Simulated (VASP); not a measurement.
# Al3GaO6 (R3) in VASP: notebook

One crystal, Al3GaO6, is run at these levels: PBE, PBEsol; tasks: band structure.

All numbers are computed with VASP 6.6.1; they aren't measurements. Logs are shortened: lines on timing, memory, paths and dates and some standing lists are left out, and cuts for length are marked.

### Step 1. Starting point

The structure is trigonal, space group R3 (No. 146). The conventional cell has a = 4.871 Å, b = 4.871 Å, c = 13.238 Å, α = 90.00°, β = 90.00°, γ = 120.00°. Ga (site symmetry 3) is surrounded by 6 O at 1.93 to 2.12 Å. Around Al (site symmetry 3) lie 6 O at 1.88 to 1.98 Å. Al (site symmetry 3) has 6 O at 1.88 to 1.99 Å as nearest neighbours. Al (site symmetry 3) is surrounded by 6 O at 1.88 to 2.00 Å. O (site symmetry 1) is surrounded by 3 Al at 1.88 to 1.98 Å and 1 Ga at 2.12 Å. Around O (site symmetry 1) lie 3 Al at 1.88 to 2.00 Å and 1 Ga at 1.93 Å.

The cell comes from a database or a generator and needn't be the stable form of this composition.

### Step 2. Band structure, PBE

File POSCAR:

```
Al3GaO6                                 
1.0
   -2.4352671010      4.2180063360     -0.0000000000
   -4.8705341976     -0.0000000084     -0.0000000000
   -2.4352670962      1.4060021059      4.4128329293
  Ga              Al              O             
     1     3     6
Direct
     0.3587759476579288    0.3587759476579158    0.9236721570262820
     0.1510852517944883    0.1510852517944844    0.5467442446165464
     0.8520503043791120    0.8520503043791127    0.4438490868626673
     0.6464623247374857    0.6464623247374881    0.0606130257875243
     0.2513703069118288    0.5564798413871753    0.2588886498314804
     0.4429180334546016    0.0413640327958194    0.7494851787375165
     0.5564798413871614    0.9332612018694535    0.2588886498315088
     0.9332612018694904    0.2513703069118656    0.2588886498315044
     0.0413640327958819    0.7662327550120862    0.7494851787375029
     0.7662327550120211    0.4429180334545990    0.7494851787374667
```

File INCAR.step1:

```
SYSTEM = Al3GaO6
ALGO = Normal
EDIFF = 1E-6
ENCUT = 520
GGA = PE
ISIF = 2
ISMEAR = 0
KPAR = 4
LASPH = .True.
LCHARG = .True.
LREAL = .False.
LWAVE = .False.
NBANDS = 40
NELM = 80
PREC = Accurate
SIGMA = 0.02
```

File KPOINTS.step1:

```
k-points
0
Gamma
  6 6 6
  0 0 0
```

File INCAR.step2:

```
SYSTEM = Al3GaO6
ALGO = Normal
EDIFF = 1E-6
ENCUT = 520
GGA = PE
ICHARG = 11
ISIF = 2
ISMEAR = 0
KPAR = 4
LASPH = .True.
LCHARG = .False.
LREAL = .False.
LWAVE = .False.
NBANDS = 40
NELM = 80
PREC = Accurate
SIGMA = 0.05
```

File KPOINTS.step2:

```
path GLB1,BZGX,QFP1Z,LP
20
line-mode
reciprocal
 0.0000000000  0.0000000000  0.0000000000  G
 0.0000000000 -0.5000000000  0.0000000000  L

 0.0000000000 -0.5000000000  0.0000000000  L
 0.4675393899 -0.2662303051  0.2337696949  B1

 0.2662303051 -0.2662303051  0.5000000000  B
 0.0000000000  0.0000000000  0.5000000000  Z

 0.0000000000  0.0000000000  0.5000000000  Z
 0.0000000000  0.0000000000  0.0000000000  G

 0.0000000000  0.0000000000  0.0000000000  G
 0.3668848475 -0.3668848475  0.0000000000  X

 0.3668848475 -0.2662303051  0.3668848475  Q
 0.5000000000  0.0000000000  0.5000000000  F

 0.5000000000  0.0000000000  0.5000000000  F
 0.3993454576  0.0000000000  0.6331151525  P1

 0.3993454576  0.0000000000  0.6331151525  P1
 0.0000000000  0.0000000000  0.5000000000  Z

 0.0000000000 -0.5000000000  0.0000000000  L
 0.0000000000 -0.3993454576  0.3668848475  P
```

Potentials or basis: VASP PAW PBE potentials, release 64 (Ga_d, Al, O).

The run is started by

```sh
$ cat potpaw_PBE.64/Ga_d/POTCAR potpaw_PBE.64/Al/POTCAR potpaw_PBE.64/O/POTCAR > POTCAR
$ cp INCAR.step1 INCAR
$ cp KPOINTS.step1 KPOINTS
$ mpirun -np 4 vasp_std > vasp.out
$ cp INCAR.step2 INCAR
$ cp KPOINTS.step2 KPOINTS
$ mpirun -np 4 vasp_std > vasp.out
```

OUTCAR:

```text
SYSTEM = Al3GaO6
   EDIFF = 1E-6
   ENCUT = 520
   GGA = PE
   ICHARG = 11
   ISIF = 2
   ISMEAR = 0
   LASPH = .True.
   LREAL = .False.
   NELM = 80
   PREC = Accurate

 ion  position               nearest neighbor table
   1  0.359  0.359  0.924-  10 1.93   9 1.93   6 1.93   5 2.12   7 2.12   8 2.12   2 2.75   4 2.88
                             4 2.88   4 2.88
   2  0.151  0.151  0.547-   6 1.88  10 1.88   9 1.88   8 1.98   7 1.98   5 1.98   1 2.75   3 2.85
                             3 2.85   3 2.85
   3  0.852  0.852  0.444-   7 1.88   5 1.88   8 1.88   9 1.99   6 1.99  10 1.99   4 2.72   2 2.85
                             2 2.85   2 2.85   4 3.28   4 3.28   4 3.28
   4  0.646  0.646  0.061-   5 1.88   8 1.88   7 1.88   6 2.00  10 2.00   9 2.00   3 2.72   1 2.88
                             1 2.88   1 2.88   3 3.28   3 3.28   3 3.28
   5  0.251  0.556  0.259-   4 1.88   3 1.88   2 1.98   1 2.12
   6  0.443  0.041  0.749-   2 1.88   1 1.93   3 1.99   4 2.00
   7  0.556  0.933  0.259-   4 1.88   3 1.88   2 1.98   1 2.12
   8  0.933  0.251  0.259-   4 1.88   3 1.88   2 1.98   1 2.12
   9  0.041  0.766  0.749-   2 1.88   1 1.93   3 1.99   4 2.00
  10  0.766  0.443  0.749-   2 1.88   1 1.93   3 1.99   4 2.00

  LATTYP: Found a trigonal (rhomboedric) cell.
 ALAT       =     5.2326343511
 COS(alpha) =     0.5668060106

  Lattice vectors:

 A1 = (   0.0000000048,  -2.8120042301,   4.4128329293)
 A2 = (   2.4352671014,   1.4060021143,   4.4128329293)
 A3 = (  -2.4352670962,   1.4060021059,   4.4128329293)

Analysis of symmetry for initial positions (statically):
=====================================================================
 Subroutine PRICEL returns:
 Original cell was already a primitive cell.

 Routine SETGRP: Setting up the symmetry group for a
 trigonal (rhombohedral) supercell.

 Subroutine GETGRP returns: Found  3 space group operations
 (whereof  3 operations were pure point group operations)
 out of a pool of 12 trial point group operations.

The static configuration has the point symmetry C_3 .

Analysis of symmetry for dynamics (positions and initial velocities):
=====================================================================
 Subroutine PRICEL returns:
 Original cell was already a primitive cell.

 Routine SETGRP: Setting up the symmetry group for a
 trigonal (rhombohedral) supercell.

 Subroutine GETGRP returns: Found  3 space group operations
 (whereof  3 operations were pure point group operations)
 out of a pool of 12 trial point group operations.

The dynamic configuration has the point symmetry C_3 .

[... 111 lines left out ...]
   IBRION =     -1    ionic relax: 0-MD 1-quasi-New 2-CG
   NFREE  =      0    steps in history (QN), initial steepest desc. (CG)
   ISIF   =      2    stress and relaxation
   ISYM   =      2    0-nonsym 1-usesym 2-fastsym
   POTIM  = 0.5000    time-step for ionic-motion
   TEBEG  =    0.0;   TEEND  =   0.0 temperature during run
   PSTRESS=    0.0 pullay stress
   NELECT =      58.0000    total number of electrons
   NUPDOWN=      -1.0000    fix difference up-down
   EMIN   =  10.00;   EMAX   =-10.00  energy-range for DOS
   EFERMI =   0.00;   METHOD = LEGACY
   ISMEAR =     0;   SIGMA  =   0.05  broadening in eV -4-tet -1-fermi 0-gaus
   EFERMI_NEDOS =   21; number of points for ismear=-14 and -15
   IALGO  =     38    algorithm
   IMIX   =      4    mixing-type and parameters
     AMIX     =   0.40;   BMIX     =  1.00
     AMIX_MAG =   1.60;   BMIX_MAG =  1.00
  volume/ion in A,a.u.               =       9.07        61.18
  Fermi-wavevector in a.u.,A,eV,Ry     =   1.410643  2.665728 27.074412  1.989913
  Thomas-Fermi vector in A             =   2.532576
   LORBIT       =      0    0 simple, 1 ext, 2 COOP (PROOUT), +10 PAW based schemes
   GGA     = PE    functional components
   LHFCALC =     F    Hartree Fock is set to
   AEXX    =    0.0000 exact exchange contribution
   IVDW    =     0    specifies the selected vdW correction
   LEPSILON=     F    determine dielectric tensor
   LRPA    =     F    only Hartree local field effects (RPA)
 non-spin polarized calculation
 Gauss-broadening in eV      SIGMA  =   0.05
  energy-cutoff  :      520.00
  volume of cell :       90.66
 maximum number of plane-waves:      2458

 number of electron      58.0000001 magnetization

 Free energy of the ion-electron system (eV)
  ---------------------------------------------------
  ext. energy  EPLUGINS =         0.00000000
  ---------------------------------------------------
  free energy    TOTEN  =       -70.98667331 eV

  energy without entropy =      -70.98667331  energy(sigma->0) =      -70.98667331

 E-fermi :   5.6536     XC(G=0): -11.6728

 val. band max:        5.3898715325   @ k =   0.1352  -0.1352   0.0000
 cond. band min:       9.9274224256   @ k =   0.0000   0.0000   0.0000
 fundamental gap:      4.5375508931
 Fermi energy:         5.6536432894

 k-point     1 :       0.0000    0.0000    0.0000
  band No.  band energies     occupation
      1     -13.5797      2.00000
      2     -11.4276      2.00000
      3     -11.3217      2.00000
      4     -11.3217      2.00000
      5     -10.9523      2.00000
      6     -10.9523      2.00000
[... 1021 lines left out ...]
     39      18.1414      0.00000
     40      18.3008      0.00000

 [... further k-points ...]
[... 5 lines left out ...]
  --------------------------------------------------------------------------------------
  -------------------------------------------------------------------------------------
  Total       -0.2462588     -0.2462588     -0.0716496     -0.0000001      0.0000000     -0.0000000
  in kB       -4.3521220     -4.3521219     -1.2662596     -0.0000012      0.0000000     -0.0000000
  external PRESSURE =      -3.3235012 kB  Pullay stress =       0.0000000 kB

 VOLUME and BASIS-vectors are now :
 -----------------------------------------------------------------------------
  energy-cutoff  :      520.00
  volume of cell :       90.66
      direct lattice vectors                 reciprocal lattice vectors
    -2.435267101  4.218006336  0.000000000    -0.000000000  0.237078828 -0.075537265
    -4.870534198 -0.000000008  0.000000000    -0.205316287 -0.118539414 -0.075537266
    -2.435267096  1.406002106  4.412832929     0.000000000  0.000000000  0.226611797

 POSITION                                       TOTAL-FORCE (eV/Angst)
 -----------------------------------------------------------------------------------
     -4.87053      2.81200      4.07601         0.000000     -0.000000      0.011065
     -2.43527      1.40600      2.41269         0.000000     -0.000000      0.016146
     -7.30580      4.21801      1.95863         0.000000     -0.000000      0.001613
     -4.87053      2.81200      0.26748         0.000000     -0.000000      0.001592
     -3.95297      1.42428      1.14243        -0.002405     -0.009052      0.001403
     -3.10529      2.92201      3.30735        -0.022253     -0.033404     -0.011541
     -6.53112      2.71123      1.14243        -0.006637      0.006608      0.001403
     -4.12751      4.30050      1.14243         0.009042      0.002444      0.001403
     -5.65789      1.22825      3.30735        -0.017802      0.035974     -0.011541
     -5.84843      4.28575      3.30735         0.040055     -0.002570     -0.011541
 -----------------------------------------------------------------------------------
    total drift:                                0.000176     -0.000087      0.004507

  FREE ENERGIE OF THE ION-ELECTRON SYSTEM (eV)
  ---------------------------------------------------
  free  energy   TOTEN  =       -70.9866733070 eV

  energy  without entropy=      -70.9866733070  energy(sigma->0) =      -70.98667331
```

It took 68 s on 4 MPI ranks of Intel Xeon 6975P-C (Granite Rapids), shared host; peak memory 0.57 GiB.

Results:

- Band gap on the k mesh: 4.55 eV, indirect (least direct gap 4.62 eV)
- Band gap along the path: 4.54 eV, indirect (least direct gap 4.62 eV)

Levels at the corners of the path, in eV from the valence-band top:
```csv
point,band 25,band 26,band 27,band 28,band 29,band 30,band 31,band 32,band 33,band 34
Γ,-0.41,-0.41,-0.10,-0.08,-0.08,4.54,7.92,9.16,10.74,10.74
L,-1.18,-0.87,-0.74,-0.31,-0.18,6.45,8.65,8.93,9.14,10.67
L,-1.18,-0.87,-0.74,-0.31,-0.18,6.45,8.65,8.93,9.14,10.67
B1,-1.06,-0.83,-0.66,-0.53,-0.36,6.70,8.99,9.24,9.33,10.01
B,-1.06,-0.83,-0.66,-0.53,-0.36,6.70,8.99,9.24,9.33,10.01
Z,-1.73,-0.48,-0.48,-0.21,-0.21,6.44,7.73,9.48,10.61,11.20
Z,-1.73,-0.48,-0.48,-0.21,-0.21,6.44,7.73,9.48,10.61,11.20
Γ,-0.41,-0.41,-0.10,-0.08,-0.08,4.54,7.92,9.16,10.74,10.74
Γ,-0.41,-0.41,-0.10,-0.08,-0.08,4.54,7.92,9.16,10.74,10.74
X,-0.99,-0.83,-0.64,-0.54,-0.24,6.60,8.82,9.05,9.62,9.92
Q,-0.99,-0.83,-0.64,-0.54,-0.24,6.60,8.82,9.05,9.62,9.92
F,-1.16,-1.04,-0.80,-0.55,-0.22,6.72,9.09,9.41,9.54,10.11
F,-1.16,-1.04,-0.80,-0.55,-0.22,6.72,9.09,9.41,9.54,10.11
P1,-1.12,-0.93,-0.78,-0.59,-0.40,6.79,9.07,9.34,9.51,9.98
P1,-1.12,-0.93,-0.78,-0.59,-0.40,6.79,9.07,9.34,9.51,9.98
Z,-1.73,-0.48,-0.48,-0.21,-0.21,6.44,7.73,9.48,10.61,11.20
L,-1.18,-0.87,-0.74,-0.31,-0.18,6.45,8.65,8.93,9.14,10.67
P,-1.12,-0.93,-0.78,-0.59,-0.40,6.79,9.07,9.34,9.51,9.98
```

Caveat: the log is that of the step along the path at fixed density, whose energy, stress, charges and moments have no meaning.

(Continued in part 2 of 2.)
